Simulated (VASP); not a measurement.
OSZICAR of a VASP run on As (a7):

OSZICAR:
```
       N       E                     dE             d eps       ncg     rms          rms(c)
DAV:   1     0.989082581352E+01    0.98908E+01   -0.37078E+03  1170   0.750E+02
DAV:   2    -0.296071525019E+02   -0.39498E+02   -0.38350E+02  1891   0.114E+02
DAV:   3    -0.310078592755E+02   -0.14007E+01   -0.13985E+01  1338   0.272E+01
DAV:   4    -0.310163505497E+02   -0.84913E-02   -0.84898E-02  1454   0.235E+00
DAV:   5    -0.310163846737E+02   -0.34124E-04   -0.34123E-04  1359   0.141E-01    0.361E+00
DAV:   6    -0.294610221325E+02    0.15554E+01   -0.24393E-01  1196   0.445E+00    0.237E+00
DAV:   7    -0.289397466137E+02    0.52128E+00   -0.37086E-01  1188   0.475E+00    0.438E-01
DAV:   8    -0.293010772298E+02   -0.36133E+00   -0.10539E-01  1177   0.278E+00    0.222E-01
DAV:   9    -0.292837911499E+02    0.17286E-01   -0.15338E-01  1194   0.297E+00    0.106E-01
DAV:  10    -0.293779561897E+02   -0.94165E-01   -0.39222E-02  1172   0.185E+00    0.117E-01
DAV:  11    -0.293918420377E+02   -0.13886E-01   -0.12154E-03  1236   0.348E-01    0.813E-02
DAV:  12    -0.294130812882E+02   -0.21239E-01   -0.93407E-03  1178   0.895E-01    0.265E-02
DAV:  13    -0.294135497834E+02   -0.46850E-03   -0.44781E-04  1237   0.234E-01    0.164E-02
DAV:  14    -0.294135644468E+02   -0.14663E-04   -0.52361E-06  1519   0.205E-02    0.167E-02
DAV:  15    -0.294135854875E+02   -0.21041E-04   -0.33334E-06  1225   0.183E-02    0.172E-02
DAV:  16    -0.294136009666E+02   -0.15479E-04   -0.16428E-05  1172   0.514E-02    0.141E-02
DAV:  17    -0.294136097131E+02   -0.87464E-05   -0.29227E-05  1237   0.518E-02    0.331E-02
DAV:  18    -0.294136099379E+02   -0.22485E-06   -0.38701E-06  1180   0.216E-02
   1 F= -.29413610E+02 E0= -.29413610E+02  d E =-.294136E+02
       N       E                     dE             d eps       ncg     rms          rms(c)
DAV:   1    -0.294136287401E+02   -0.19027E-04   -0.38348E-04  1191   0.133E-01    0.244E-02
DAV:   2    -0.294136194864E+02    0.92537E-05   -0.23019E-05  1294   0.339E-02    0.153E-02
DAV:   3    -0.294136158798E+02    0.36065E-05   -0.23495E-05  1352   0.357E-02    0.281E-03
DAV:   4    -0.294136158373E+02    0.42542E-07   -0.49737E-06  1182   0.243E-02
   2 F= -.29413616E+02 E0= -.29413616E+02  d E =-.589940E-05
       N       E                     dE             d eps       ncg     rms          rms(c)
DAV:   1    -0.294136211745E+02   -0.52947E-05   -0.45106E-05  1194   0.464E-02    0.462E-03
DAV:   2    -0.294136199796E+02    0.11949E-05   -0.26459E-06  1283   0.118E-02    0.273E-03
DAV:   3    -0.294136195415E+02    0.43816E-06   -0.25576E-06  1256   0.116E-02
   3 F= -.29413620E+02 E0= -.29413620E+02  d E =-.960357E-05
```

Task: Which electronic solver shows in the log?

Result: It is blocked Davidson (ALGO = Normal, or the opening steps of other solvers). The INCAR had ALGO = Normal.

Task: Can the final energy be trusted as converged?

Result: The run converged. It stopped with EDIFF = 1E-6, NELM = 100, NSW = 60 and EDIFFG = -0.01 after 3 ionic steps (r2SCAN meta-GGA, plane waves, VASP's PBE PAW potentials (set 64)).

The crystal is As, set up in the a7 structure, but its layers have drifted far apart: the hexagonal c axis is 15.2 Å and the 8×8×8 mesh shows a gap of 0.57 eV, whereas real grey arsenic is a semimetal with closely spaced layers. The energy is converged for this expanded cell, not for grey arsenic. This run relaxes it. Symmetry was kept, so distortions that lower it aren't found. The start is the result of an earlier pass.
